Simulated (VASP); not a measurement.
## GaS monolayer under biaxial strain

Aim: strain GaS monolayer in both directions of its plane and follow energy, thickness and gap.

Program: VASP 6.6.1. Level of theory: PBE with D3(BJ); plane waves and PAW (Ga, S), in the first sound run; inputs show where later runs differ. Results are calculated unless marked as measured.

Report form: the programs' logs are mostly left out.

## Step 1: Set-up

The cell holds 4 atoms: 2 Ga and 2 S. Cell: a = 3.640 Å, b = 3.640 Å, c = 22.000 Å, α = 90.0°, β = 90.0°, γ = 120.0°. Vacuum lies along c.

As a file:

```cif
data_structure
_symmetry_space_group_name_H-M 'P 1'
_symmetry_Int_Tables_number 1
_cell_length_a 3.6400
_cell_length_b 3.6400
_cell_length_c 22.0000
_cell_angle_alpha 90.000
_cell_angle_beta 90.000
_cell_angle_gamma 120.000
_cell_volume 252.44
loop_
_atom_site_label
_atom_site_type_symbol
_atom_site_fract_x
_atom_site_fract_y
_atom_site_fract_z
_atom_site_occupancy
Ga1 Ga 0.33333 0.66667 0.44386 1
Ga2 Ga 0.33333 0.66667 0.55614 1
S3 S 0.66667 0.33333 0.39432 1
S4 S 0.66667 0.33333 0.60568 1
```

## Step 2: Relaxing the monolayer

The sheet's cell relaxes in its plane with the atoms, while the vacuum is kept.

INCAR

```
SYSTEM = GaS
PREC = Normal
ENCUT = 350
EDIFF = 1E-06
NELM = 120
ISMEAR = 0
SIGMA = 0.03
LREAL = .FALSE.
ALGO = Normal
GGA = PE
IVDW = 12
NBANDS = 15
LORBIT = 11
LWAVE = .FALSE.
LCHARG = .FALSE.
KPAR = 4
IBRION = 2
NSW = 50
ISIF = 3
EDIFFG = -0.015
POTIM = 0.4
IDIPOL = 3
LDIPOL = .TRUE.
DIPOL = 0.5 0.5 0.5
LATTICE_CONSTRAINTS = .TRUE. .TRUE. .FALSE.
```

POSCAR

```
GaS
1.0
    3.6400000000      0.0000000000      0.0000000000
   -1.8200000000      3.1523324698      0.0000000000
    0.0000000000      0.0000000000     22.0000000000
Ga S
2 2
Direct
    0.3333333333      0.6666666667      0.4438636364
    0.3333333333      0.6666666667      0.5561363636
    0.6666666667      0.3333333333      0.3943181818
    0.6666666667      0.3333333333      0.6056818182
```

KPOINTS

```
Automatic mesh
0
Gamma
12 12 1
0 0 0
```

PAW data sets: Ga and S (PBE family, release 64).

Command:

```sh
$ mpirun -np 4 vasp_std
```

Elapsed: 40 s, on 4 MPI ranks of Intel Xeon Platinum 8488C (Sapphire Rapids), shared host; peak memory 0.87 GiB; 2.6 min of CPU time.

The gap is read on the k-mesh alone, so it is an upper bound where the band edges lie off the mesh. The data set Ga keeps the semicore shell frozen, which is cheaper and a little less accurate. The run keeps the 12 symmetry operations of its start, so it cannot find a distortion of lower symmetry.

Relaxation path:

```tsv
step	energy less that of the first step (eV)	largest force (eV/Å)	pressure (GPa)	volume (Å³)
1	0.0000	0.0550	-0.44	252.44
2	-0.0076	0.1607	0.00	248.25
3	-0.0076	0.1618	0.00	248.22
4	-0.0091	0.0270	0.01	247.51
5	-0.0091	0.0157	0.01	247.37
6	-0.0091	0.0134	0.01	247.36
```

```tsv
cell as run	before	after	change
a (Å)	3.640	3.603	-1.0 %
b (Å)	3.640	3.603	-1.0 %
```

The relaxed structure:

```xyz
4
Lattice="3.6032 0.0000 0.0000 -1.8016 3.1204 0.0000 0.0000 0.0000 22.0000" Properties=species:S:1:pos:R:3
Ga    0.0000    2.0803    9.7743
Ga    0.0000    2.0803   12.2257
S     1.8016    1.0401    8.6734
S     1.8016    1.0401   13.3266
```

Numbers from this step:

* electronic cycles: 46
* electrons: 18
* free energy (TOTEN): -17.51 eV
* Fermi energy: -3.269 eV
* metallic: no
* dipole moment: 0, 0, 0 e·Å
* gap on the k-mesh: 2.543 eV
* least direct gap on the k-mesh: 2.707 eV

The run ended after 6 ionic steps, 0.009 eV below its first step, once forces and stress met EDIFFG = -0.015.

## Step 3: A second relaxation

The plane waves were chosen for the start cell, so the relaxation is repeated from its end.

Edit INCAR of step 2 so:

```diff
@@ -17,3 +17,3 @@
 IBRION = 2
-NSW = 50
+NSW = 30
 ISIF = 3
```

POSCAR

```
GaS
1.0
    3.6031627743      0.0000000000      0.0000000000
   -1.8015813871      3.1204304965      0.0000000000
    0.0000000000      0.0000000000     22.0000000000
Ga S
2 2
Direct
    0.3333333333      0.6666666667      0.4442858712
    0.3333333333      0.6666666667      0.5557141288
    0.6666666667      0.3333333333      0.3942470002
    0.6666666667      0.3333333333      0.6057529998
```

KPOINTS is that of step 2.

Command:

```sh
$ mpirun -np 4 vasp_std
```

It took 11 s on 4 MPI ranks; peak memory 0.79 GiB; 41 s of CPU time.

Little changed from the start: no atom moved by 0.005 Å and no cell edge by 0.1 %.

Numbers from this step:

- electronic cycles: 22

The start already met the threshold, so nothing moved.

## Step 4: Potential and states of the slab

A static run writes the electrostatic potential without exchange and correlation (LVHAR), which is flat in the vacuum and gives the level to count from. The dipole correction cancels the field that unlike faces would set up across the vacuum.

INCAR

```
SYSTEM = GaS
PREC = Normal
ENCUT = 350
EDIFF = 1E-06
NELM = 120
ISMEAR = 0
SIGMA = 0.03
LREAL = .FALSE.
ALGO = Fast
GGA = PE
IVDW = 12
NBANDS = 15
LORBIT = 11
LWAVE = .FALSE.
LCHARG = .TRUE.
IDIPOL = 3
LDIPOL = .TRUE.
DIPOL = 0.5 0.5 0.5
LVHAR = .TRUE.
LVACPOTAV = .TRUE.
NEDOS = 1500
LELF = .TRUE.
```

POSCAR is that of step 3.

KPOINTS is that of step 3.

KPOINTS_OPT

```
Line mode
14
Line-mode
Reciprocal
  0.00000000   0.00000000   0.00000000 GAMMA
  0.50000000   0.00000000   0.00000000 M

  0.50000000   0.00000000   0.00000000 M
  0.33333333   0.33333333   0.00000000 K

  0.33333333   0.33333333   0.00000000 K
  0.00000000   0.00000000   0.00000000 GAMMA
```

Command:

```sh
$ mpirun -np 4 vasp_std
```

It took 19 s on 4 MPI ranks; peak memory 0.63 GiB.

This step gave:

```yaml
electronic_cycles: 21
fermi_energy: -3.265 eV
least_gap_on_mesh_and_path: 2.541 eV
least_direct_gap_on_mesh_and_path: 2.707 eV
vacuum_levels: 2.886, 2.886 eV
ionisation_potentials_of_the_upper_and_lower_face: 6.286, 6.286 eV
electron_affinities_of_the_upper_and_lower_face: 3.745, 3.745 eV
```

Electronic bands along the path, in eV, zero at the valence-band top; v1 is the highest filled band, c1 the lowest empty one:

```tsv
point	v4	v3	v2	v1	c1	c2	c3	c4
Γ	-0.81	-0.72	-0.72	-0.11	2.60	3.68	5.42	5.42
0.46 of the way	-2.26	-1.45	-1.29	-0.06	3.38	3.61	5.60	5.66
M	-2.08	-1.87	-1.80	-1.18	2.54	2.81	4.67	4.88
0.46 of the way	-2.80	-2.44	-1.65	-1.17	2.97	3.45	5.13	5.42
K	-3.69	-2.17	-1.53	-1.33	2.74	3.89	4.97	5.82
0.46 of the way	-2.40	-2.12	-2.09	-0.23	3.68	3.99	4.94	6.12
Γ	-0.81	-0.72	-0.72	-0.11	2.60	3.68	5.42	5.42
```

Of the projections kept (Ga, S), the largest for each band there; the rest of the weight can lie on other orbitals:

```tsv
point	v4	v3	v2	v1	c1	c2	c3	c4
Γ	S 0.77	S 0.80	S 0.80	S 0.64	Ga 0.52	Ga 0.75	Ga 0.93	Ga 0.93
M	S 0.66	S 0.70	S 0.77	Ga 0.61	Ga 0.60	Ga 0.69	Ga 0.84	Ga 0.79
K	S 0.62	S 0.74	S 0.82	Ga 0.75	Ga 0.64	Ga 0.67	Ga 0.55	Ga 0.73
Γ	S 0.77	S 0.80	S 0.80	S 0.64	Ga 0.52	Ga 0.75	Ga 0.93	Ga 0.93
```

Zero at the Fermi level. The planar average of the electrostatic potential by height:

height (Å), planar average of the electrostatic potential (eV) and a bar from the least value:
```
        0        6.2 ##############################
        1        6.2 ##############################
        2        6.2 ##############################
        3        6.2 ##############################
        4        6.2 ##############################
        5        6.2 ##############################
        6        6.1 ##############################
        7        5.9 ##############################
        8        0.8 ####################
        9      -10.5 
       10       -1.2 #################
       11        2.8 ########################
       12       -1.2 #################
       13      -10.5 
       14        0.8 ####################
       15        5.9 ##############################
       16        6.1 ##############################
       17        6.2 ##############################
       18        6.2 ##############################
       19        6.2 ##############################
       20        6.2 ##############################
       21        6.2 ##############################
```

Density of states in the PAW spheres, an atom over height of the layer and energy from the Fermi level.

Ten even steps from '_' (0.00 states/eV) to '@' (1.04 states/eV), each cell a mean:
```
________
........
::::::::
::....::
========
++::::++
@@----@@
@@====@@
--::::--
--::::--
++====++
........
________
__....__
__....__
........
--####--
..----..
..++++..
________
________
________
```
Columns: height of the layer (Å) from 8.7 to 13.3 (not evenly spaced); rows upwards: energy from the Fermi level (eV) from -7.9 to 0.5.

ELF in the ca plane at fractional y = 0.333, with atoms of S within 0.2 Å of it. It is the smooth field of the valence electrons, not physical close to the nuclei.

Ten even steps from '0' (0.00) to '9' (0.93), each cell a mean:
```
00000000000001135788888742111257888886420000
00000000000000157999878752000268878998643000
00000000000000158999547752000268646999764000
00000000000000157999668752000268757999751000
00000000000000246899888742111258889987530100
00000000000000012467777643333346777654220000
00000000000000000012334445665544432210000000
00000000000000000001123455676544321000000000
00000000000000001234566544454445665432110000
```
Columns run along c (16.0 Å, from fractional 0.06 to 0.78 of the cell), rows up along a (3.6 Å). Atoms in or near the plane, at fractional coordinates: S at (0.39, 0.67), S at (0.61, 0.67).

Valence density in the ca plane at fractional y = 0.333, with atoms of S within 0.2 Å of it. It is the smooth field of the valence electrons, not physical close to the nuclei.

Ten even steps from '0' (0.0 e/Å³) to '9' (1.1 e/Å³), each cell a mean:
```
00000000000000000024664210000123565310000000
00000000000000000159998410000126999720000000
00000000000000000279349510000137817941000000
00000000000000000269679410000137959831000000
00000000000000000136896310000125898520000000
00000000000000000012343210000112343100000000
00000000000000000000111111101111111000000000
00000000000000000000011111111111110000000000
00000000000000000001122111000112221000000000
```
Columns run along c (16.0 Å, from fractional 0.06 to 0.78 of the cell), rows up along a (3.6 Å). Atoms in or near the plane, at fractional coordinates: S at (0.39, 0.67), S at (0.61, 0.67).

The map of layer states is cut here 0.5 eV above the Fermi level, so it leaves out the states above that.

The vacuum level lies 6.29 eV above the highest filled level at the upper face; both faces agree, as the slab has next to no dipole.

The program found no field-free point at its default tolerance, but its printed level agrees with the flat part of the planar average.

## Step 5: Strained, atoms relaxed, biaxial strain -0.04

The cell is held at the strained lattice, and the atoms relax in it.

INCAR

```
SYSTEM = GaS
PREC = Normal
ENCUT = 350
EDIFF = 1E-06
NELM = 120
ISMEAR = 0
SIGMA = 0.03
LREAL = .FALSE.
ALGO = Fast
GGA = PE
IVDW = 12
NBANDS = 15
LORBIT = 11
LWAVE = .FALSE.
LCHARG = .FALSE.
KPAR = 4
IBRION = 2
NSW = 30
ISIF = 2
EDIFFG = -0.015
POTIM = 0.4
MAXMIX = 40
IDIPOL = 3
LDIPOL = .TRUE.
DIPOL = 0.5 0.5 0.5
```

Edit POSCAR of step 4 so:

```diff
@@ -2,4 +2,4 @@
 1.0
-    3.6031627743      0.0000000000      0.0000000000
-   -1.8015813871      3.1204304965      0.0000000000
+    3.4590362633      0.0000000000      0.0000000000
+   -1.7295181316      2.9956132766      0.0000000000
     0.0000000000      0.0000000000     22.0000000000
```

KPOINTS is that of step 4.

Command:

```sh
$ mpirun -np 4 vasp_std
```

It took 36 s on 4 MPI ranks; peak memory 0.81 GiB.

Step by step:

```tsv
step	energy less that of the first step (eV)	largest force (eV/Å)
1	0.0000	0.8104
2	-0.0439	0.3220
3	-0.0444	0.2103
4	-0.0502	0.1588
5	-0.0585	0.0242
6	-0.0586	0.0013
```

The atoms that moved most (Å):

```tsv
atom	dx	dy	dz	length
S4	0.000	0.000	0.072	0.072
S3	0.000	0.000	-0.072	0.072
```

Final coordinates:

```xyz
4
Lattice="3.4590 0.0000 0.0000 -1.7295 2.9956 0.0000 0.0000 0.0000 22.0000" Properties=species:S:1:pos:R:3
Ga    0.0000    1.9971    9.7747
Ga    0.0000    1.9971   12.2253
S     1.7295    0.9985    8.6012
S     1.7295    0.9985   13.3988
```

This step gave:

```yaml
electronic_cycles: 67
free_energy_toten: -17.38 eV
fermi_energy: -3.315 eV
gap_on_the_k_mesh: 2.726 eV
least_direct_gap_on_the_k_mesh: 3.389 eV
```

The run ended after 6 ionic steps, 0.059 eV below its first step, once the forces on the free atoms met EDIFFG = -0.015.

## Step 6: Strained, levels with spin-orbit coupling, biaxial strain -0.04

This step: PBE with D3(BJ), spin-orbit coupling; plane waves and PAW (Ga, S) (VASP 6.6.1).

A static run with spin-orbit coupling gives the gap and the vacuum level at this strain.

INCAR

```
SYSTEM = GaS
PREC = Normal
ENCUT = 350
EDIFF = 1E-06
NELM = 120
ISMEAR = 0
SIGMA = 0.03
LREAL = .FALSE.
ALGO = Fast
GGA = PE
IVDW = 12
LNONCOLLINEAR = .TRUE.
MAGMOM = 0 0 0 0 0 0 0 0 0 0 0 0
NBANDS = 30
GGA_COMPAT = .FALSE.
LASPH = .TRUE.
LSORBIT = .TRUE.
LWAVE = .FALSE.
LCHARG = .FALSE.
KPAR = 4
IDIPOL = 3
LDIPOL = .TRUE.
DIPOL = 0.5 0.5 0.5
LVHAR = .TRUE.
LVACPOTAV = .TRUE.
```

POSCAR

```
GaS
1.0
    3.4590362633      0.0000000000      0.0000000000
   -1.7295181316      2.9956132766      0.0000000000
    0.0000000000      0.0000000000     22.0000000000
Ga S
2 2
Direct
    0.3333333333      0.6666666667      0.4443039986
    0.3333333333      0.6666666667      0.5556960014
    0.6666666667      0.3333333333      0.3909644922
    0.6666666667      0.3333333333      0.6090355078
```

KPOINTS is that of step 5.

KPOINTS_OPT is that of step 4.

Command:

```sh
$ mpirun -np 4 vasp_ncl
```

Wall time 2.5 min (4 MPI ranks); peak memory 2.1 GiB.

LASPH is switched on together with spin-orbit coupling, so the change from the scalar run holds both.

Numbers from this step:

```
electronic cycles                                 : 24
free energy (TOTEN)                               : -17.39 eV
Fermi energy                                      : -3.260 eV
least gap on mesh and path                        : 2.704 eV
least direct gap on mesh and path                 : 3.396 eV
vacuum levels                                     : 3.08, 3.08 eV
ionisation potentials of the upper and lower face : 6.515, 6.515 eV
electron affinities of the upper and lower face   : 3.812, 3.812 eV
```

On-site spin-orbit energy by atom:

```tsv
atom	on-site spin-orbit energy (eV)
Ga1	-0.0048
Ga2	-0.0048
S3	-0.0019
S4	-0.0019
```

The electronic bands at the labelled points (eV, zero at the valence-band top; v1 is the highest filled band, c1 the lowest empty one):

```tsv
point	v4	v3	v2	v1	c1	c2	c3	c4
Γ	-0.06	-0.06	0.00	0.00	3.52	3.52	4.78	4.78
0.46 of the way	-0.70	-0.70	-0.03	-0.03	3.92	3.92	4.33	4.33
M	-1.36	-1.36	-1.11	-1.11	2.85	2.85	3.22	3.22
0.46 of the way	-1.55	-1.54	-1.07	-1.06	3.10	3.11	3.72	3.74
K	-1.43	-1.41	-1.17	-1.16	2.70	2.73	4.16	4.18
0.54 of the way	-1.29	-1.28	-0.03	-0.03	4.26	4.27	4.59	4.61
Γ	-0.06	-0.06	0.00	0.00	3.52	3.52	4.78	4.78
```

Zero at the Fermi level. The planar average of the electrostatic potential by height:

height (Å), planar average of the electrostatic potential (eV) and a bar from the least value:
```
      0.0        6.3 ##############################
      0.5        6.3 ##############################
      1.0        6.3 ##############################
      1.5        6.3 ##############################
      2.0        6.3 ##############################
      2.5        6.3 ##############################
      3.0        6.3 ##############################
      3.5        6.3 ##############################
      4.0        6.3 ##############################
      4.5        6.3 ##############################
      5.0        6.3 ##############################
      5.5        6.3 ##############################
      6.0        6.3 ##############################
      6.5        6.3 ##############################
      7.0        6.0 #############################
      7.5        4.9 ###########################
      8.0       -0.8 #################
      8.5      -10.7 
      9.0       -9.9 #
      9.5       -2.9 ##############
     10.0       -1.4 ################
     10.5       -0.5 ##################
     11.0        2.8 ########################
     11.5       -0.5 ##################
     12.0       -1.4 ################
     12.5       -2.9 ##############
     13.0       -9.9 #
     13.5      -10.7 
     14.0       -0.8 #################
     14.5        4.9 ###########################
     15.0        6.0 #############################
     15.5        6.3 ##############################
     16.0        6.3 ##############################
     16.5        6.3 ##############################
     17.0        6.3 ##############################
     17.5        6.3 ##############################
     18.0        6.3 ##############################
     18.5        6.3 ##############################
     19.0        6.3 ##############################
     19.5        6.3 ##############################
     20.0        6.3 ##############################
     20.5        6.3 ##############################
     21.0        6.3 ##############################
     21.5        6.3 ##############################
```

## Step 7: Strained, atoms relaxed, biaxial strain -0.03

This step: PBE with D3(BJ); plane waves and PAW (Ga, S) (VASP 6.6.1).

INCAR

```
SYSTEM = GaS
PREC = Normal
ENCUT = 350
EDIFF = 1E-06
NELM = 120
ISMEAR = 0
SIGMA = 0.03
LREAL = .FALSE.
ALGO = Fast
GGA = PE
IVDW = 12
NBANDS = 15
LORBIT = 11
LWAVE = .FALSE.
LCHARG = .FALSE.
KPAR = 4
IBRION = 2
NSW = 30
ISIF = 2
EDIFFG = -0.015
POTIM = 0.4
MAXMIX = 40
IDIPOL = 3
LDIPOL = .TRUE.
DIPOL = 0.5 0.5 0.5
```

POSCAR

```
GaS
1.0
    3.4950678911      0.0000000000      0.0000000000
   -1.7475339455      3.0268175816      0.0000000000
    0.0000000000      0.0000000000     22.0000000000
Ga S
2 2
Direct
    0.3333333333      0.6666666667      0.4442858712
    0.3333333333      0.6666666667      0.5557141288
    0.6666666667      0.3333333333      0.3942470002
    0.6666666667      0.3333333333      0.6057529998
```

KPOINTS is that of step 6.

Command:

```sh
$ mpirun -np 4 vasp_std
```

Run time: 35 s. Hardware: 4 MPI ranks; peak memory 0.81 GiB.

Step by step:

```tsv
step	energy less that of the first step (eV)	largest force (eV/Å)
1	0.0000	0.5829
2	-0.0237	0.2004
3	-0.0238	0.1569
4	-0.0270	0.1194
5	-0.0318	0.0205
6	-0.0319	0.0005
```

The atoms that moved most (Å):

```tsv
atom	dx	dy	dz	length
S4	0.000	0.000	0.055	0.055
S3	0.000	0.000	-0.055	0.055
```

Final coordinates:

```xyz
4
Lattice="3.4951 0.0000 0.0000 -1.7475 3.0268 0.0000 0.0000 0.0000 22.0000" Properties=species:S:1:pos:R:3
Ga    0.0000    2.0179    9.7739
Ga    0.0000    2.0179   12.2261
S     1.7475    1.0089    8.6181
S     1.7475    1.0089   13.3819
```

The run ended after 6 ionic steps, 0.032 eV below its first step, once the forces on the free atoms met EDIFFG = -0.015.

## Step 8: Strained, levels with spin-orbit coupling, biaxial strain -0.03

This step: PBE with D3(BJ), spin-orbit coupling; plane waves and PAW (Ga, S) (VASP 6.6.1).

INCAR

```
SYSTEM = GaS
PREC = Normal
ENCUT = 350
EDIFF = 1E-06
NELM = 120
ISMEAR = 0
SIGMA = 0.03
LREAL = .FALSE.
ALGO = Fast
GGA = PE
IVDW = 12
LNONCOLLINEAR = .TRUE.
MAGMOM = 0 0 0 0 0 0 0 0 0 0 0 0
NBANDS = 30
GGA_COMPAT = .FALSE.
LASPH = .TRUE.
LSORBIT = .TRUE.
LWAVE = .FALSE.
LCHARG = .FALSE.
KPAR = 4
IDIPOL = 3
LDIPOL = .TRUE.
DIPOL = 0.5 0.5 0.5
LVHAR = .TRUE.
LVACPOTAV = .TRUE.
```

POSCAR

```
GaS
1.0
    3.4950678911      0.0000000000      0.0000000000
   -1.7475339455      3.0268175816      0.0000000000
    0.0000000000      0.0000000000     22.0000000000
Ga S
2 2
Direct
    0.3333333333      0.6666666667      0.4442689267
    0.3333333333      0.6666666667      0.5557310733
    0.6666666667      0.3333333333      0.3917305120
    0.6666666667      0.3333333333      0.6082694880
```

KPOINTS is that of step 7.

KPOINTS_OPT is that of step 6.

Command:

```sh
$ mpirun -np 4 vasp_ncl
```

Elapsed: 2.5 min, on 4 MPI ranks; peak memory 2.2 GiB.

On-site spin-orbit energy by atom:

```tsv
atom	on-site spin-orbit energy (eV)
Ga1	-0.0047
Ga2	-0.0047
S3	-0.0019
S4	-0.0019
```

## Step 9: Strained, atoms relaxed, biaxial strain -0.02

This step: PBE with D3(BJ); plane waves and PAW (Ga, S) (VASP 6.6.1).

INCAR

```
SYSTEM = GaS
PREC = Normal
ENCUT = 350
EDIFF = 1E-06
NELM = 120
ISMEAR = 0
SIGMA = 0.03
LREAL = .FALSE.
ALGO = Fast
GGA = PE
IVDW = 12
NBANDS = 15
LORBIT = 11
LWAVE = .FALSE.
LCHARG = .FALSE.
KPAR = 4
IBRION = 2
NSW = 30
ISIF = 2
EDIFFG = -0.015
POTIM = 0.4
MAXMIX = 40
IDIPOL = 3
LDIPOL = .TRUE.
DIPOL = 0.5 0.5 0.5
```

POSCAR

```
GaS
1.0
    3.5310995188      0.0000000000      0.0000000000
   -1.7655497594      3.0580218866      0.0000000000
    0.0000000000      0.0000000000     22.0000000000
Ga S
2 2
Direct
    0.3333333333      0.6666666667      0.4442858712
    0.3333333333      0.6666666667      0.5557141288
    0.6666666667      0.3333333333      0.3942470002
    0.6666666667      0.3333333333      0.6057529998
```

KPOINTS is that of step 8.

Command:

```sh
$ mpirun -np 4 vasp_std
```

Wall time 35 s (4 MPI ranks); peak memory 0.81 GiB.

The steps of the relaxation:

```tsv
step	energy less that of the first step (eV)	largest force (eV/Å)
1	0.0000	0.3756
2	-0.0101	0.1116
3	-0.0101	0.1079
4	-0.0115	0.0835
5	-0.0138	0.0167
6	-0.0139	0.0043
```

The atoms that moved most (Å):

```tsv
atom	dx	dy	dz	length
S4	0.000	0.000	0.038	0.038
S3	0.000	0.000	-0.038	0.038
```

The relaxed structure:

```xyz
4
Lattice="3.5311 0.0000 0.0000 -1.7655 3.0580 0.0000 0.0000 0.0000 22.0000" Properties=species:S:1:pos:R:3
Ga    0.0000    2.0387    9.7731
Ga    0.0000    2.0387   12.2269
S     1.7655    1.0193    8.6350
S     1.7655    1.0193   13.3650
```

The run ended after 6 ionic steps, 0.014 eV below its first step, once the forces on the free atoms met EDIFFG = -0.015.

(Continued in part 2 of 2.)

[Lines on the potential files, build, host, timing and source positions are cut from VASP's logs without a mark.]

[Logs are printed without paths, hosts, clocks, repeated set-up lines and the standing remarks that a program may print on its own settings, such as how far it seeks lower states.]

[Hosts, paths, dates, database ids (printed as entryN), source tags and the programs' standing remarks are cut or masked in the printed files.]

[Runs that stopped without an error message from VASP are left out.]

[In band tables of VASP the shares of atoms and orbitals are scaled to a sum of 1 inside the atoms' spheres.]
